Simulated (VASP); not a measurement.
These are PBE GGA, VASP's PBE PAW potentials (set 64) (plane waves; VASP 6.6.1) values and carry that method's errors.

The input files of a VASP run:

**INCAR**
```
# general
SYSTEM=MgSe
PREC  =Normal
ENCUT =500
LREAL =.FALSE.
LASPH =.TRUE.

# electronic loop
EDIFF =1E-8
NELM  =100
ALGO  =Normal

# smearing
ISMEAR=0
SIGMA =0.01

# functional
GGA   =PE

# output
LWAVE =.TRUE.
LCHARG=.FALSE.
```

KPOINTS:
```
Automatic mesh
0
Gamma
6 6 6
0 0 0
```

POSCAR:
```
MgSe
1
    0.0000000000     2.7300000000     2.7300000000
    2.7300000000     0.0000000000     2.7300000000
    2.7300000000     2.7300000000     0.0000000000
Mg Se
1 1
Direct
  0.0000000000   0.0000000000   0.0000000000
  0.5000000000   0.5000000000   0.5000000000
```

POTCAR, in this order: Mg_sv_GW Se_GW (PBE.64 set). Program: vasp_std.

Output

**OSZICAR**
```
       N       E                     dE             d eps       ncg     rms          rms(c)
DAV:   1     0.750754286461E+02    0.75075E+02   -0.85096E+03   484   0.175E+03
DAV:   2    -0.155273947242E+02   -0.90603E+02   -0.85867E+02   476   0.397E+02
DAV:   3    -0.213706655190E+02   -0.58433E+01   -0.57709E+01   480   0.834E+01
DAV:   4    -0.216035054102E+02   -0.23284E+00   -0.23263E+00   504   0.187E+01
DAV:   5    -0.216095152586E+02   -0.60098E-02   -0.60090E-02   484   0.227E+00    0.232E+01
DAV:   6    -0.216094960490E+02    0.19210E-04   -0.11370E-02   440   0.191E+00    0.143E+01
DAV:   7    -0.216196735698E+02   -0.10178E-01   -0.18780E-02   448   0.209E+00    0.161E-01
DAV:   8    -0.216199062256E+02   -0.23266E-03   -0.39202E-04   476   0.416E-01    0.561E-02
DAV:   9    -0.216200861148E+02   -0.17989E-03   -0.15729E-04   440   0.169E-01    0.269E-02
DAV:  10    -0.216200927101E+02   -0.65953E-05   -0.24212E-05   484   0.877E-02    0.162E-02
DAV:  11    -0.216200934736E+02   -0.76352E-06   -0.97790E-07   432   0.164E-02    0.572E-03
DAV:  12    -0.216200935731E+02   -0.99524E-07   -0.30409E-08   464   0.242E-03    0.340E-03
DAV:  13    -0.216200936910E+02   -0.11784E-06   -0.46602E-08   420   0.318E-03    0.413E-04
DAV:  14    -0.216200936848E+02    0.61382E-08   -0.99418E-10   260   0.322E-04
   1 F= -.21620094E+02 E0= -.21620094E+02  d E =0.000000E+00
```

OUTCAR:
```
------------------------ aborting loop because EDIFF is reached ----------------------------------------
  FORCE on cell =-STRESS in cart. coord.  units (eV):
  Direction    XX          YY          ZZ          XY          YZ          ZX
  --------------------------------------------------------------------------------------
  Total        0.3127368      0.3127368      0.3127368      0.0000000     -0.0000000     -0.0000000
  in kB       12.3132203     12.3132203     12.3132203      0.0000000     -0.0000000     -0.0000000
  external PRESSURE =      12.3132203 kB  Pullay stress =       0.0000000 kB
  volume of cell :       40.69
      direct lattice vectors                 reciprocal lattice vectors
     0.000000000  2.730000000  2.730000000    -0.183150183  0.183150183  0.183150183
     2.730000000  0.000000000  2.730000000     0.183150183 -0.183150183  0.183150183
     2.730000000  2.730000000  0.000000000     0.183150183  0.183150183 -0.183150183
 POSITION                                       TOTAL-FORCE (eV/Angst)
 -----------------------------------------------------------------------------------
      0.00000      0.00000      0.00000         0.000000      0.000000      0.000000
      2.73000      2.73000      2.73000         0.000000      0.000000     -0.000000
 -----------------------------------------------------------------------------------
    total drift:                                0.000000     -0.000000     -0.000000
  FREE ENERGIE OF THE ION-ELECTRON SYSTEM (eV)
  ---------------------------------------------------
  free  energy   TOTEN  =       -21.6200936848 eV

  energy  without entropy=      -21.6200936848  energy(sigma->0) =      -21.62009368
```
(Selected blocks of OUTCAR.)

The compound is MgSe in the rock salt structure. The cell was not relaxed at this level.
